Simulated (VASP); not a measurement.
Calculation: PBEsol GGA, VASP's PBE PAW potentials (set 64) (plane waves; VASP).

Input for VASP

### POSCAR
```
Sr
1
   -0.0590946557     2.9547327825     2.9547327825
    2.8956381269     0.0000000000     2.8956381269
    2.9547327825     2.9547327825    -0.0590946557
Sr
1
Direct
  0.0000000000   0.0000000000   0.0000000000
```

INCAR:
```
SYSTEM = Sr
PREC = Accurate
ENCUT = 480
EDIFF = 1E-7
NELM = 100
ALGO = Normal
LREAL = .FALSE.
LASPH = .TRUE.
ISMEAR = 0
SIGMA = 0.05
GGA = PS
LMAXMIX = 4
LWAVE = .FALSE.
LCHARG = .FALSE.
ISIF = 2
```

File KPOINTS:
```
Automatic mesh
0
Gamma
8 8 8
0 0 0
```

POTCAR, in this order: Sr_sv (PBE.64 set). Program: vasp_std.

The run wrote:

OSZICAR:
```
       N       E                     dE             d eps       ncg     rms          rms(c)
DAV:   1     0.352530306250E+02    0.35253E+02   -0.47027E+03  1710   0.906E+02
DAV:   2    -0.429441466835E+00   -0.35682E+02   -0.35326E+02  1887   0.163E+02
DAV:   3    -0.181033028759E+01   -0.13809E+01   -0.13732E+01  2605   0.261E+01
DAV:   4    -0.184748741893E+01   -0.37157E-01   -0.37129E-01  2359   0.387E+00
DAV:   5    -0.184827255136E+01   -0.78513E-03   -0.78500E-03  2765   0.353E-01    0.120E+01
DAV:   6    -0.184472436308E+01    0.35482E-02   -0.56589E-03  2149   0.104E+00    0.682E+00
DAV:   7    -0.184249079423E+01    0.22336E-02   -0.11163E-02  2506   0.136E+00    0.242E-01
DAV:   8    -0.184247848826E+01    0.12306E-04   -0.90517E-04  2385   0.194E-01    0.737E-02
DAV:   9    -0.184249838263E+01   -0.19894E-04   -0.45219E-05  2434   0.510E-02    0.391E-02
DAV:  10    -0.184250259791E+01   -0.42153E-05   -0.57158E-06  2400   0.217E-02    0.104E-02
DAV:  11    -0.184250222933E+01    0.36859E-06   -0.23417E-07  2270   0.417E-03    0.123E-03
DAV:  12    -0.184250201850E+01    0.21083E-06   -0.63664E-08  1274   0.144E-03    0.188E-03
DAV:  13    -0.184250201660E+01    0.18998E-08   -0.19727E-08  1054   0.105E-03
   1 F= -.18425020E+01 E0= -.18420673E+01  d E =-.869369E-03
```

**OUTCAR**
```
------------------------ aborting loop because EDIFF is reached ----------------------------------------
  FORCE on cell =-STRESS in cart. coord.  units (eV):
  Direction    XX          YY          ZZ          XY          YZ          ZX
  --------------------------------------------------------------------------------------
  Total        0.0242375      0.0115889      0.0242375     -0.0000000     -0.0000000      0.2020052
  in kB        0.7529861      0.3600336      0.7529861     -0.0000000     -0.0000000      6.2757006
  external PRESSURE =       0.6220020 kB  Pullay stress =       0.0000000 kB
  volume of cell :       51.57
      direct lattice vectors                 reciprocal lattice vectors
    -0.059094656  2.954732782  2.954732782    -0.165902000  0.169220040  0.165902000
     2.895638127  0.000000000  2.895638127     0.172673510 -0.169220040  0.172673510
     2.954732782  2.954732782 -0.059094656     0.165902000  0.169220040 -0.165902000
 POSITION                                       TOTAL-FORCE (eV/Angst)
 -----------------------------------------------------------------------------------
      0.00000      0.00000      0.00000         0.000000     -0.000000      0.000000
 -----------------------------------------------------------------------------------
    total drift:                               -0.000000     -0.000000     -0.000000
  FREE ENERGIE OF THE ION-ELECTRON SYSTEM (eV)
  ---------------------------------------------------
  free  energy   TOTEN  =        -1.8425020166 eV

  energy  without entropy=       -1.8416326479  energy(sigma->0) =       -1.84206733
```
(Selected blocks of OUTCAR.)

File OUTCAR:
```
 val. band max:        1.6106064260   @ k =   0.3750  -0.2500   0.3750

 cond. band min:       1.7190357912   @ k =   0.5000  -0.1250   0.1250


 Fermi energy:         1.7126448322

 k-point     1 :       0.0000    0.0000    0.0000
  band No.  band energies     occupation
      1     -34.6995      2.00000
      2     -16.5900      2.00000
      3     -16.5875      2.00000
      4     -16.5840      2.00000
      5      -2.0403      2.00000
      6       3.9448      0.00000
      7       4.0948      0.00000
      8       4.2925      0.00000
      9       5.7049      0.00000

 k-point     2 :       0.1250    0.0000    0.0000
  band No.  band energies     occupation
      1     -34.6969      2.00000
      2     -16.6252      2.00000
      3     -16.5923      2.00000
      4     -16.5889      2.00000
      5      -1.7825      2.00000
      6       3.6326      0.00000
      7       4.1357      0.00000
      8       4.4002      0.00000
      9       5.5890      0.00000

 k-point     3 :       0.2500    0.0000    0.0000
  band No.  band energies     occupation
      1     -34.6907      2.00000
      2     -16.7106      2.00000
      3     -16.6016      2.00000
      4     -16.6007      2.00000
      5      -1.0719      2.00000
      6       2.9287      0.00000
      7       4.1536      0.00000
      8       4.4348      0.00000
      9       5.6614      0.00000

 k-point     4 :       0.3750    0.0000    0.0000
  band No.  band energies     occupation
      1     -34.6845      2.00000
      2     -16.7940      2.00000
      3     -16.6124      2.00000
      4     -16.6108      2.00000
      5      -0.1210      2.00000
      6       2.2313      0.00000
      7       3.9591      0.00000
      8       4.2299      0.00000
      9       6.3559      0.00000

 k-point     5 :       0.5000    0.0000    0.0000
  band No.  band energies     occupation
      1     -34.6819      2.00000
      2     -16.8280      2.00000
      3     -16.6173      2.00000
...
```

The compound is Sr in the fcc structure. It is a metal: the small gap between the printed band edges comes from the coarse 8 × 8 × 8 k-mesh, which misses the points where the bands meet. This cell was strained or had an atom moved on purpose.
